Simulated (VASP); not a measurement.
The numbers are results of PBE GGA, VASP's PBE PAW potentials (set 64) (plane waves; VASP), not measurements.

Input for VASP

**INCAR**
```
# general
SYSTEM =ZrSi2
PREC   =Accurate
ENCUT  =300
LREAL  =.FALSE.
LASPH  =.TRUE.   # aspherical one-centre terms

# electronic loop
EDIFF  =1E-6   # SCF stop (eV)
NELM   =100
ALGO   =Normal   # blocked Davidson
LMAXMIX=4   # l cut-off of mixed one-centre charges

# smearing
ISMEAR =0
SIGMA  =0.05

# functional
GGA    =PE   # PBE

# ions
ISIF   =2   # forces and stress, cell fixed

# output
LWAVE  =.FALSE.
LCHARG =.FALSE.
```

### KPOINTS
```
Automatic mesh
0
Gamma
5 5 5
0.5 0.5 0.5
```

**POSCAR**
```
ZrSi2
7.6602680
  0.2404276195  -0.9706670837   0.0000000000
  0.2404276195   0.9706670837   0.0000000000
  0.0000000000   0.0000000000   0.4795197766
Zr Si
2 4
Direct
  0.8802470000   0.0961700000   0.7408400000
  0.1095070000   0.8925050000   0.2742770000
  0.4340230000   0.5347880000   0.2546650000
  0.5626370000   0.4577100000   0.7407530000
  0.2625540000   0.7611870000   0.7354740000
  0.7510330000   0.2576400000   0.2539910000
```

POTCAR, in this order: Zr_sv Si (PBE.64 set). Program: vasp_std.

**Question.** What will the output report for the number of irreducible k-points (NKPTS), largest plane-wave count, number of space-group operations, FFT grid (NGX, NGY, NGZ)?

**Answer.** 
| Quantity | Value |
|---|---|
| number of irreducible k-points (NKPTS) | 63 |
| largest plane-wave count | 1200 |
| number of space-group operations | 1 |
| FFT grid (NGX, NGY, NGZ) | 48 × 48 × 24 |

The structure comes from a computed database's ZrSi2 entry. The cell was not relaxed at this level, atoms are displaced from their ideal sites.
